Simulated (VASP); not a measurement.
Input of a VASP 6.6.1 run:

The input INCAR:

```
SYSTEM = RuRh
PREC     = Accurate       ! precision mode
ENCUT    = 520            ! plane-wave cutoff, eV
EDIFF    = 1E-6           ! SCF threshold, eV
ISMEAR   = 1              ! smearing method
SIGMA    = 0.1            ! smearing width, eV
LREAL    = .FALSE.        ! projectors in reciprocal space
LASPH    = .TRUE.         ! aspherical terms in the spheres
NELM     = 80             ! most SCF steps
ALGO     = Normal         ! electronic algorithm
ISIF     = 2              ! what is computed and relaxed
LWAVE    = .FALSE.        ! write WAVECAR
LCHARG   = .TRUE.         ! write CHGCAR
LDIPOL   = .TRUE.       
IDIPOL   = 3            
DIPOL    = 0.5 0.5 0.499
GGA      = PE             ! functional
LELF     = .TRUE.         ! ELF
LVHAR    = .TRUE.       
LVACPOTAV= .TRUE.
```

Contents of KPOINTS:

```
Automatic mesh
0
G
  21 21 1
  0 0 0
```

File POSCAR:

```
RuRh                                    
1.0
    2.7193470000      0.0000000000      0.0000000000
   -1.3596735000      2.3550235400      0.0000000000
    0.0000000000      0.0000000000     27.8262814600
  Ru              Rh            
     4     4
Selective dynamics
Direct
     0.3333330000000032    0.6666669999999968    0.2156234899999987   F   F   F
     0.6666669999999968    0.3333330000000032    0.2906797906897805   T   T   T
     0.3333330000000032    0.6666669999999968    0.3675717427555910   T   T   T
     0.6666669999999968    0.3333330000000032    0.4436979981466562   T   T   T
     0.6666669999999968    0.3333330000000032    0.5327241218431401   T   T   T
     0.3333340000000007    0.6666659999999993    0.6122663947275030   T   T   T
     0.0000000000000000    0.0000000000000000    0.6914291880636887   T   T   T
     0.6666669999999968    0.3333330000000032    0.7688660708268300   T   T   T
```

Potentials or basis: VASP PAW PBE potentials, release 64 (Ru_pv, Rh_pv).

The run is started by

```sh
$ cat potpaw_PBE.64/Ru_pv/POTCAR potpaw_PBE.64/Rh_pv/POTCAR > POTCAR
$ mpirun -np 1 vasp_std > vasp.out
```

(1) Predict the work function of the upper face.

(2) Predict the work function of the lower face.

(3) Predict the largest force.

(4) Estimate the band gap on the k mesh.

Results:

(1) 5.14 eV.

(2) 5.05 eV.

(3) 0.071 eV/Å.

(4) none (metal or under the smearing width).

The VASP run behind this took 17 min of wall time on one MPI rank of Intel Xeon 6975P-C (Granite Rapids). The host was shared, so the time is rough.
